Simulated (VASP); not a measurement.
Output of a VASP run:

File OSZICAR:
```
...
DAV:   5    -0.194110840055E+02    0.19242E-04   -0.46119E-05  1728   0.156E-01    0.489E-02
DAV:   6    -0.194110880894E+02   -0.40839E-05   -0.16087E-05  1352   0.288E-02    0.175E-02
DAV:   7    -0.194110884440E+02   -0.35465E-06   -0.75846E-06  1376   0.173E-02
  14 F= -.19411088E+02 E0= -.19402215E+02  d E =-.317885E-03  mag=     3.5019
       N       E                     dE             d eps       ncg     rms          rms(c)
DAV:   1    -0.194174891294E+02   -0.64010E-02   -0.30960E-01  1480   0.425E+00    0.710E-01
DAV:   2    -0.194277723669E+02   -0.10283E-01   -0.47790E-02  1464   0.540E+00    0.181E+00
DAV:   3    -0.194116836661E+02    0.16089E-01   -0.20426E-02  1368   0.430E+00    0.227E-01
DAV:   4    -0.194113254104E+02    0.35826E-03   -0.53098E-03  1232   0.449E-01    0.178E-01
DAV:   5    -0.194112555099E+02    0.69901E-04   -0.18095E-04  1776   0.280E-01    0.980E-02
DAV:   6    -0.194112635583E+02   -0.80484E-05   -0.55867E-05  1456   0.506E-02    0.356E-02
DAV:   7    -0.194112610857E+02    0.24726E-05   -0.25218E-05  1400   0.314E-02    0.840E-03
DAV:   8    -0.194112612300E+02   -0.14434E-06   -0.20547E-06  1080   0.137E-02
  15 F= -.19411261E+02 E0= -.19402375E+02  d E =-.490671E-03  mag=     3.5009
       N       E                     dE             d eps       ncg     rms          rms(c)
DAV:   1    -0.194112702959E+02   -0.92102E-05   -0.41856E-04  1528   0.162E-01    0.259E-02
DAV:   2    -0.194112864497E+02   -0.16154E-04   -0.70322E-05  1512   0.212E-01    0.652E-02
DAV:   3    -0.194112626133E+02    0.23836E-04   -0.28197E-05  1400   0.163E-01    0.663E-03
DAV:   4    -0.194112624149E+02    0.19840E-06   -0.69508E-06  1256   0.135E-02
  16 F= -.19411262E+02 E0= -.19402391E+02  d E =-.491856E-03  mag=     3.5009
       N       E                     dE             d eps       ncg     rms          rms(c)
DAV:   1    -0.194112986630E+02   -0.36050E-04   -0.16552E-03  1472   0.304E-01    0.517E-02
DAV:   2    -0.194113523737E+02   -0.53711E-04   -0.26248E-04  1496   0.404E-01    0.125E-01
DAV:   3    -0.194112654147E+02    0.86959E-04   -0.10683E-04  1368   0.316E-01    0.147E-02
DAV:   4    -0.194112635654E+02    0.18493E-05   -0.29906E-05  1248   0.290E-02    0.138E-02
DAV:   5    -0.194112634683E+02    0.97039E-07   -0.83277E-07   872   0.249E-02
  17 F= -.19411263E+02 E0= -.19402382E+02  d E =-.492910E-03  mag=     3.5009
       N       E                     dE             d eps       ncg     rms          rms(c)
DAV:   1    -0.194112800813E+02   -0.16516E-04   -0.79771E-04  1184   0.149E-01    0.178E-02
DAV:   2    -0.194112827548E+02   -0.26735E-05   -0.49213E-05  1688   0.545E-02    0.105E-02
DAV:   3    -0.194112826654E+02    0.89364E-07   -0.12971E-06   992   0.265E-02
  18 F= -.19411283E+02 E0= -.19402333E+02  d E =-.191971E-04  mag=     3.4998
       N       E                     dE             d eps       ncg     rms          rms(c)
DAV:   1    -0.194112965654E+02   -0.13811E-04   -0.70429E-03  1200   0.446E-01    0.495E-02
DAV:   2    -0.194113167182E+02   -0.20153E-04   -0.41515E-04  1560   0.137E-01    0.310E-02
DAV:   3    -0.194113165094E+02    0.20887E-06   -0.24199E-05  1704   0.119E-01    0.335E-02
DAV:   4    -0.194113114239E+02    0.50855E-05   -0.12389E-05  1400   0.984E-02    0.192E-02
DAV:   5    -0.194113094406E+02    0.19833E-05   -0.30442E-06  1136   0.299E-02    0.981E-03
DAV:   6    -0.194113093057E+02    0.13490E-06   -0.21132E-06   856   0.156E-02
  19 F= -.19411309E+02 E0= -.19402153E+02  d E =-.458374E-04  mag=     3.4946
```

File OUTCAR:
```
------------------------ aborting loop because EDIFF is reached ----------------------------------------
  FORCE on cell =-STRESS in cart. coord.  units (eV):
  Direction    XX          YY          ZZ          XY          YZ          ZX
  --------------------------------------------------------------------------------------
  Total       -0.0172559      0.0239506      0.0207113     -0.0000000      0.0000000      0.0000000
  in kB       -0.2401746      0.3333541      0.2882688     -0.0000000      0.0000000      0.0000000
  external PRESSURE =       0.1271495 kB  Pullay stress =       0.0000000 kB
  volume of cell :      115.11
      direct lattice vectors                 reciprocal lattice vectors
     3.758337319 -4.549926816  0.000000000     0.133037553 -0.109891877  0.000000000
     3.758337319  4.549926816  0.000000000     0.133037553  0.109891877  0.000000000
     0.000000000  0.000000000  3.365817607     0.000000000  0.000000000  0.297104632
 POSITION                                       TOTAL-FORCE (eV/Angst)
 -----------------------------------------------------------------------------------
      3.75834      0.00000      1.68291         0.000000     -0.000000      0.000000
      3.75834     -2.13187      1.68291         0.000000     -0.004477      0.000000
      3.75834      2.13187      1.68291         0.000000      0.004477      0.000000
      2.12452      0.00000      0.00000         0.000375     -0.000000     -0.000000
      5.39216      0.00000      0.00000        -0.000375     -0.000000      0.000000
 -----------------------------------------------------------------------------------
    total drift:                                0.000000      0.000000     -0.000000
  FREE ENERGIE OF THE ION-ELECTRON SYSTEM (eV)
  ---------------------------------------------------
  free  energy   TOTEN  =       -19.4113093057 eV

  energy  without entropy=      -19.3929971587  energy(sigma->0) =      -19.40215323

 total charge

# of ion       s       p       d       tot
------------------------------------------
    1        0.403   0.583   6.023   7.009
    2        1.605   3.428   0.000   5.033
    3        1.605   3.428   0.000   5.033
    4        1.603   3.434   0.000   5.037
    5        1.603   3.434   0.000   5.037
--------------------------------------------------
tot          6.819  14.306   6.023  27.148

 magnetization (x)

# of ion       s       p       d       tot
------------------------------------------
    1        0.013   0.018   2.719   2.750
    2        0.004   0.163   0.000   0.167
    3        0.004   0.163   0.000   0.167
    4        0.005   0.072   0.000   0.078
    5        0.005   0.072   0.000   0.078
--------------------------------------------------
tot          0.031   0.489   2.719   3.239

 reached required accuracy - stopping structural energy minimisation
```
(Selected blocks of OUTCAR.)

POSCAR:
```
FeCl4
1
    3.8369450000    -4.6014300000     0.0000000000
    3.8369450000     4.6014300000     0.0000000000
    0.0000000000     0.0000000000     3.4963500000
Fe Cl
1 4
Direct
  0.5000000000   0.5000000000   0.5000000000
  0.7327400000   0.2672600000   0.5000000000
  0.2672600000   0.7327400000   0.5000000000
  0.2835600000   0.2835600000   0.0000000000
  0.7164400000   0.7164400000   0.0000000000
```

Task: Write an INCAR and KPOINTS that could have produced this output.

Result: This is not unique; one that fits is the input of the run itself, PBEsol GGA, plane waves, VASP's PBE PAW potentials (set 64).

File KPOINTS:
```
Automatic mesh
0
Gamma
3 3 5
0 0 0
```

### INCAR
```
SYSTEM = FeCl4
PREC = Accurate
ENCUT = 300
EDIFF = 1E-6
NELM = 100
ALGO = Normal
LREAL = .FALSE.
LASPH = .TRUE.
ISMEAR = -1
SIGMA = 0.05
GGA = PS
LMAXMIX = 4
LWAVE = .FALSE.
LCHARG = .FALSE.
ISIF = 3
ISPIN = 2
LORBIT = 11
IBRION = 2
NSW = 50
EDIFFG = -0.01
```

POTCAR, in this order: Fe Cl (PBE.64 set). Program: vasp_std. The INCAR's line for the spin-polarised start is left out here.

At this cut-off the stress carries a Pulay error, which pulls relaxed volumes low. Energy and stress use the plane-wave basis of the starting cell. The run has a spin-polarised start. Other spin orders were not tried in this run.

The structure comes from a computed database's FeCl4 entry; how it stands against other phases isn't given here. This run relaxes it. Symmetry was kept, so distortions that lower it aren't found. The k-mesh is coarse (spacing up to 0.37 per Å, 2π included), so the numbers may not be converged in it. The run is one of a series of settings (EDIFFG = -0.01, IBRION = 2, ISIF = 3, NSW = 50 against the base run), some of them coarse on purpose.
